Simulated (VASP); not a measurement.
Calculation: PBE GGA with D3 dispersion (zero damping), VASP's PBE PAW potentials (set 64) (plane waves; VASP).

A VASP calculation is set up with these files.

**KPOINTS**
```
K-points
0
gamma
 13 13 10
```

INCAR:
```
SYSTEM = CuAu
PREC = Accurate; ENCUT = 520; LREAL = .FALSE.
LASPH = .TRUE.
EDIFF = 1E-7; NELM = 100; ALGO = Normal
LMAXMIX = 6
ISMEAR = 1; SIGMA = 0.1
GGA = PE; IVDW = 11
IBRION = 2; NSW = 30; ISIF = 4
EDIFFG = -0.01
LWAVE = .FALSE.; LCHARG = .FALSE.
```

### POSCAR
```
CuAu
1.0
  2.7052568710   0.0000000000   0.0000000000
  0.0000000000   2.7052568710   0.0000000000
  0.0000000000   0.0000000000   3.6941629201
Cu Au
1 1
Cartesian
  0.0000000000   0.0000000000   0.0000000000
  1.3526284355   1.3526284355   1.8470814601
```

POTCAR, in this order: Cu Au (PBE.64 set). Program: vasp_std.

What VASP printed:

### OSZICAR
```
       N       E                     dE             d eps       ncg     rms          rms(c)
DAV:   1     0.131840066020E+03    0.13184E+03   -0.11635E+04  5311   0.215E+03
DAV:   2    -0.325846273127E+01   -0.13510E+03   -0.12917E+03  5145   0.341E+02
DAV:   3    -0.783437874512E+01   -0.45759E+01   -0.45078E+01  6322   0.732E+01
DAV:   4    -0.788230100287E+01   -0.47922E-01   -0.47911E-01  5757   0.632E+00
DAV:   5    -0.788370404763E+01   -0.14030E-02   -0.14030E-02  7658   0.118E+00    0.136E+01
DAV:   6    -0.724157246671E+01    0.64213E+00   -0.69039E+00  5135   0.791E+01    0.601E+00
DAV:   7    -0.699106337779E+01    0.25051E+00   -0.31321E+00  6188   0.856E+01    0.690E+00
DAV:   8    -0.689616068378E+01    0.94903E-01   -0.37210E-01  6164   0.179E+01    0.296E+00
DAV:   9    -0.688918891307E+01    0.69718E-02   -0.21115E-02  7882   0.303E+00    0.121E-01
DAV:  10    -0.688897785113E+01    0.21106E-03   -0.21946E-03  7400   0.100E+00    0.684E-02
DAV:  11    -0.688897624336E+01    0.16078E-05   -0.85545E-05  7861   0.217E-01    0.486E-02
DAV:  12    -0.688897126941E+01    0.49740E-05   -0.19428E-06  7332   0.175E-02    0.198E-03
DAV:  13    -0.688897118344E+01    0.85967E-07   -0.13962E-07  4466   0.119E-02
   1 F= -.83893004E+01 E0= -.83893507E+01  d E =-.838930E+01
       N       E                     dE             d eps       ncg     rms          rms(c)
DAV:   1    -0.689185880607E+01   -0.28875E-02   -0.61316E-02  5733   0.240E+00    0.232E-01
DAV:   2    -0.689107976343E+01    0.77904E-03   -0.13005E-03  7449   0.108E+00    0.138E-01
DAV:   3    -0.689081401961E+01    0.26574E-03   -0.11355E-03  6239   0.119E+00    0.988E-02
DAV:   4    -0.689066005709E+01    0.15396E-03   -0.54732E-04  6748   0.818E-01    0.169E-02
DAV:   5    -0.689066143608E+01   -0.13790E-05   -0.21028E-05  5879   0.532E-02    0.106E-02
DAV:   6    -0.689066141005E+01    0.26028E-07   -0.16428E-06  7394   0.358E-02    0.254E-03
DAV:   7    -0.689066132548E+01    0.84573E-07   -0.43204E-07  4917   0.239E-02
   2 F= -.83895972E+01 E0= -.83896689E+01  d E =-.296733E-03
       N       E                     dE             d eps       ncg     rms          rms(c)
DAV:   1    -0.689209164226E+01   -0.14302E-02   -0.24716E-02  5719   0.152E+00    0.147E-01
DAV:   2    -0.689177807087E+01    0.31357E-03   -0.51800E-04  7457   0.678E-01    0.875E-02
DAV:   3    -0.689167110667E+01    0.10696E-03   -0.45413E-04  6183   0.755E-01    0.625E-02
DAV:   4    -0.689160959822E+01    0.61508E-04   -0.22075E-04  6747   0.519E-01    0.108E-02
DAV:   5    -0.689161015120E+01   -0.55298E-06   -0.83860E-06  5914   0.339E-02    0.673E-03
DAV:   6    -0.689161013274E+01    0.18465E-07   -0.64722E-07  6399   0.225E-02
   3 F= -.83896506E+01 E0= -.83897346E+01  d E =-.350191E-03
```

### OUTCAR
```
------------------------ aborting loop because EDIFF is reached ----------------------------------------
 Edisp (eV)   -1.49804
  FORCE on cell =-STRESS in cart. coord.  units (eV):
  Direction    XX          YY          ZZ          XY          YZ          ZX
  --------------------------------------------------------------------------------------
  Total       1.97230     1.97230     1.96986     0.00000    -0.00000     0.00000
  in kB     116.88249   116.88249   116.73809     0.00000    -0.00000     0.00000
  external pressure =      116.83 kB  Pullay stress =        0.00 kB
  volume of cell :       27.04
      direct lattice vectors                 reciprocal lattice vectors
     2.711063398  0.000000000  0.000000000     0.368858951  0.000000000  0.000000000
     0.000000000  2.711063398 -0.000000000     0.000000000  0.368858951  0.000000000
     0.000000000  0.000000000  3.678355628     0.000000000  0.000000000  0.271860609
 POSITION                                       TOTAL-FORCE (eV/Angst)
 -----------------------------------------------------------------------------------
      0.00000      0.00000      0.00000         0.000000      0.000000      0.000000
      1.35553      1.35553      1.83918         0.000000      0.000000      0.000000
 -----------------------------------------------------------------------------------
    total drift:                               -0.000000      0.000000      0.000000
  FREE ENERGIE OF THE ION-ELECTRON SYSTEM (eV)
  ---------------------------------------------------
  free  energy   TOTEN  =        -8.3896506091 eV

  energy  without entropy=       -8.3899025286  energy(sigma->0) =       -8.38973458

 reached required accuracy - stopping structural energy minimisation
```
(Selected blocks of OUTCAR.)

**CONTCAR**
```
CuAu
   1.00000000000000
     2.7110633978398204    0.0000000000000000    0.0000000000000000
     0.0000000000000000    2.7110633978398209   -0.0000000000000000
     0.0000000000000000    0.0000000000000000    3.6783556282471306
  Cu              Au
     1     1
Direct
     0.0000000000000000    0.0000000000000000    0.0000000000000000
     0.5000000000000000    0.5000000000000000    0.5000000000000000
```

File OUTCAR:
```
 val. band max:        9.7663377724   @ k =   0.0769   0.0000   0.2000

 cond. band min:       9.9021595168   @ k =   0.4615   0.1538   0.4000


 Fermi energy:         9.8909855312

 k-point     1 :       0.0000    0.0000    0.0000
  band No.  band energies     occupation
      1      -0.6237      2.00000
      2       2.5676      2.00000
      3       2.7640      2.00000
      4       5.5711      2.00000
      5       5.5711      2.00000
      6       6.7204      2.00000
      7       6.8609      2.00000
      8       7.5257      2.00000
      9       8.1123      2.00000
     10       8.3671      2.00000
     11       8.3671      2.00000
     12      11.3920     -0.00000
     13      17.9613      0.00000
     14      20.6731      0.00000
     15      20.6731      0.00000

 k-point     2 :       0.0769    0.0000    0.0000
  band No.  band energies     occupation
      1      -0.4719      2.00000
      2       2.6506      2.00000
      3       2.8551      2.00000
      4       5.4626      2.00000
      5       5.6077      2.00000
      6       6.7479      2.00000
      7       6.7876      2.00000
      8       7.5232      2.00000
      9       8.0426      2.00000
     10       8.0749      2.00000
     11       8.3357      2.00000
     12      11.8903     -0.00000
     13      17.8564      0.00000
     14      19.8066      0.00000
     15      20.9347      0.00000

 k-point     3 :       0.1538    0.0000    0.0000
  band No.  band energies     occupation
      1      -0.0362      2.00000
      2       2.8313      2.00000
      3       3.1796      2.00000
      4       5.1547      2.00000
      5       5.7142      2.00000
      6       6.5777      2.00000
      7       6.8090      2.00000
      8       7.5343      2.00000
      9       7.5546      2.00000
     10       7.8729      2.00000
     11       8.2436      2.00000
     12      13.0228      0.00000
     13      17.0573      0.00000
     14      18.6406      0.00000
     15      21.6775      0.00000
...
```

Unless said otherwise, spin-orbit coupling is left out, though it shifts the bands of the heavy elements here.

The compound is CuAu in the L1_0 structure. It is a metal: the "val. band max" and "cond. band min" above are only levels of the k-mesh on either side of the Fermi energy, not the edges of a gap. This cell is one point of a volume scan, at 0.94 of the reference volume. Symmetry was kept, so distortions that lower it aren't found.
